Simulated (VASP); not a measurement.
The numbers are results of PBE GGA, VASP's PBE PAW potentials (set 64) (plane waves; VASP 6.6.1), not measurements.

A VASP calculation is set up with these files.

### INCAR
```
ALGO = Normal
EDIFF = 1E-7
EDIFFG = -0.01
ENCUT = 480
GGA = PE
IBRION = 2
ISIF = 2
ISMEAR = 0
LASPH = T
LCHARG = F
LMAXMIX = 4
LREAL = F
LWAVE = F
NELM = 100
NSW = 30
PREC = Accurate
SIGMA = 0.05
SYSTEM = TlBr
```

File POSCAR:
```
TlBr
1
    3.9648133080     0.0000000000     0.0000000000
    0.0000000000     4.0457278653     0.0000000000
    0.0000000000     0.0000000000     4.0457278653
Tl Br
1 1
Direct
  0.0000000000   0.0000000000   0.0000000000
  0.5000000000   0.5000000000   0.5000000000
```

### KPOINTS
```
Automatic
0
gamma
6 6 6
```

POTCAR, in this order: Tl_d Br (PBE.64 set). Program: vasp_std.

The resulting files:

**OUTCAR**
```
 ion  position               nearest neighbor table
   1  0.000  0.000  0.000-
   2  0.500  0.500  0.500-
  LATTYP: Found a simple tetragonal cell.
 ALAT       =     4.0457278653
 C/A-ratio  =     0.9800000000
 Subroutine PRICEL returns:
 Original cell was already a primitive cell.
 Subroutine GETGRP returns: Found 16 space group operations
The static configuration has the point symmetry D_4h.
The dynamic configuration has the point symmetry D_4h.
 Subroutine INISYM returns: Found 16 space group operations
 Subroutine IBZKPT returns following result:
 Found     40 irreducible k-points:

 Following reciprocal coordinates:
            Coordinates               Weight
  0.000000  0.000000  0.000000      1.000000
  0.166667  0.000000  0.000000      2.000000
  0.333333  0.000000  0.000000      2.000000
  0.500000  0.000000  0.000000      1.000000
  0.000000  0.166667  0.000000      4.000000
  0.166667  0.166667  0.000000      8.000000
  0.333333  0.166667  0.000000      8.000000
  0.500000  0.166667  0.000000      4.000000
...
```

OSZICAR:
```
       N       E                     dE             d eps       ncg     rms          rms(c)
DAV:   1     0.939488012046E+02    0.93949E+02   -0.94087E+03  1160   0.116E+03
DAV:   2    -0.196952368675E+01   -0.95918E+02   -0.93470E+02  1402   0.238E+02
DAV:   3    -0.580538707480E+01   -0.38359E+01   -0.38295E+01  1210   0.427E+01
DAV:   4    -0.582788904271E+01   -0.22502E-01   -0.22501E-01  1348   0.407E+00
DAV:   5    -0.582809100089E+01   -0.20196E-03   -0.20196E-03  1252   0.375E-01    0.267E+00
DAV:   6    -0.556799608953E+01    0.26009E+00   -0.45149E-01  1280   0.368E+00    0.156E+00
DAV:   7    -0.554046829643E+01    0.27528E-01   -0.14734E-01  1174   0.185E+00    0.850E-01
DAV:   8    -0.554119873217E+01   -0.73044E-03   -0.17959E-02  1222   0.981E-01    0.136E-01
DAV:   9    -0.554100210160E+01    0.19663E-03   -0.14698E-03  1320   0.223E-01    0.769E-02
DAV:  10    -0.554114941164E+01   -0.14731E-03   -0.34507E-04  1180   0.107E-01    0.208E-02
DAV:  11    -0.554114638051E+01    0.30311E-05   -0.40727E-05  1222   0.470E-02    0.541E-03
DAV:  12    -0.554114708908E+01   -0.70857E-06   -0.33726E-06  1222   0.117E-02    0.199E-03
DAV:  13    -0.554114715571E+01   -0.66629E-07   -0.20367E-07  1208   0.305E-03
   1 F= -.55411472E+01 E0= -.55411472E+01  d E =-.554115E+01
```

**OUTCAR**
```
------------------------ aborting loop because EDIFF is reached ----------------------------------------
  FORCE on cell =-STRESS in cart. coord.  units (eV):
  Direction    XX          YY          ZZ          XY          YZ          ZX
  --------------------------------------------------------------------------------------
  Total        0.3442078      0.1406256      0.1406256      0.0000000      0.0000000      0.0000000
  in kB        8.4979697      3.4718341      3.4718341      0.0000000      0.0000000      0.0000000
  external PRESSURE =       5.1472126 kB  Pullay stress =       0.0000000 kB
  volume of cell :       64.90
      direct lattice vectors                 reciprocal lattice vectors
     3.964813308  0.000000000  0.000000000     0.252218685  0.000000000  0.000000000
     0.000000000  4.045727865  0.000000000     0.000000000  0.247174312  0.000000000
     0.000000000  0.000000000  4.045727865     0.000000000  0.000000000  0.247174312
  FREE ENERGIE OF THE ION-ELECTRON SYSTEM (eV)
  ---------------------------------------------------
  free  energy   TOTEN  =        -5.5411471557 eV

  energy  without entropy=       -5.5411471557  energy(sigma->0) =       -5.54114716

 reached required accuracy - stopping structural energy minimisation
```
(Selected blocks of OUTCAR.)

OUTCAR:
```
 val. band max:        2.0899273559   @ k =   0.0000   0.5000   0.0000

 cond. band min:       3.9322574798   @ k =   0.5000   0.0000   0.0000


 Fermi energy:         2.3359007862

 k-point     1 :       0.0000    0.0000    0.0000
  band No.  band energies     occupation
      1     -11.4890      2.00000
      2      -7.9850      2.00000
      3      -7.9645      2.00000
      4      -7.8123      2.00000
      5      -7.8123      2.00000
      6      -7.8113      2.00000
      7      -2.5075      2.00000
      8       0.8497      2.00000
      9       0.8497      2.00000
     10       1.0008      2.00000
     11       9.0951      0.00000
     12       9.1445      0.00000
     13       9.1445      0.00000
     14       9.2513      0.00000

 k-point     2 :       0.1667    0.0000    0.0000
  band No.  band energies     occupation
      1     -11.4340      2.00000
      2      -7.9619      2.00000
      3      -7.9504      2.00000
      4      -7.8276      2.00000
      5      -7.8276      2.00000
      6      -7.8098      2.00000
      7      -2.6801      2.00000
      8       0.9637      2.00000
      9       0.9637      2.00000
     10       1.0778      2.00000
     11       7.3002      0.00000
     12       8.8182      0.00000
     13       8.8182      0.00000
     14       9.2759      0.00000

 k-point     3 :       0.3333    0.0000    0.0000
  band No.  band energies     occupation
      1     -11.3189      2.00000
      2      -7.9569      2.00000
      3      -7.8832      2.00000
      4      -7.8578      2.00000
      5      -7.8578      2.00000
      6      -7.8070      2.00000
      7      -3.0414      2.00000
      8       1.2110      2.00000
      9       1.2110      2.00000
     10       1.5061      2.00000
     11       5.1094      0.00000
     12       8.1498      0.00000
     13       8.1498      0.00000
     14       9.7679      0.00000

 k-point     4 :       0.5000    0.0000    0.0000
  band No.  band energies     occupation
...
```

Unless said otherwise, spin-orbit coupling is left out, though it shifts the bands of the heavy elements here.

The compound is TlBr in the CsCl type structure. This cell was strained or had an atom moved on purpose.
